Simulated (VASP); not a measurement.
Computed with r2SCAN meta-GGA, VASP's PBE PAW potentials (set 64) (plane waves; VASP).

Input for VASP

KPOINTS:
```
Automatic mesh
0
Gamma
7 7 7
0 0 0
```

File POSCAR:
```
LiTaO3
1
    2.5689459811     1.4831820601     4.6043106272
   -2.5689459811     1.4831820601     4.6043106272
   -0.0000000000    -2.9663631195     4.6043106273
Li Ta O
2 2 6
Direct
  0.7168210763   0.7168210763   0.7168210763
  0.2168210763   0.2168210763   0.2168210763
  0.0007334302   0.0007334302   0.0007334302
  0.5007334302   0.5007334302   0.5007334302
  0.7753672060   0.3852177314   0.1336735562
  0.1336735562   0.7753672060   0.3852177314
  0.3852177314   0.1336735562   0.7753672060
  0.6336735562   0.8852177314   0.2753672060
  0.8852177314   0.2753672060   0.6336735562
  0.2753672060   0.6336735562   0.8852177314
```

INCAR:
```
ALGO = Normal
CSHIFT = 0.1
EDIFF = 1E-7
ENCUT = 520
ISMEAR = 0
LASPH = .TRUE.
LCHARG = .FALSE.
LMAXMIX = 6
LMIXTAU = .TRUE.
LOPTICS = .TRUE.
LPEAD = .TRUE.
LREAL = .FALSE.
LWAVE = .FALSE.
METAGGA = R2SCAN
NBANDS = 114
NEDOS = 1001
NELM = 100
PREC = Accurate
SIGMA = 0.01
SYSTEM = LiTaO3
```

POTCAR, in this order: Li_sv Ta_pv O (PBE.64 set). Program: vasp_std.

Question: What does the run give for the energy per atom (σ→0)?

Answer: 
```
Item                            Result
---------------------  ---------------
energy per atom (σ→0)  -16.737 eV/atom
```

**OSZICAR**
```
...
DAV:  15    -0.167369890404E+03   -0.10854E-02   -0.87545E-04 10936   0.974E-02    0.715E-03
DAV:  16    -0.167370149522E+03   -0.25912E-03   -0.69928E-05 10650   0.254E-02    0.427E-03
DAV:  17    -0.167370159976E+03   -0.10454E-04   -0.21487E-06 12224   0.531E-03    0.467E-03
DAV:  18    -0.167370168531E+03   -0.85549E-05   -0.18555E-06 10702   0.477E-03    0.845E-04
DAV:  19    -0.167370170413E+03   -0.18826E-05   -0.43924E-07 10870   0.226E-03    0.345E-04
DAV:  20    -0.167370170350E+03    0.63065E-07   -0.14848E-07 11156   0.132E-03
   1 F= -.16737017E+03 E0= -.16737017E+03  d E =-.252016E-13
 imaginary and real dielectric function
```

The structure comes from a computed database's LiTaO3 entry (R3c); how it stands against other phases isn't given here. It was relaxed first.
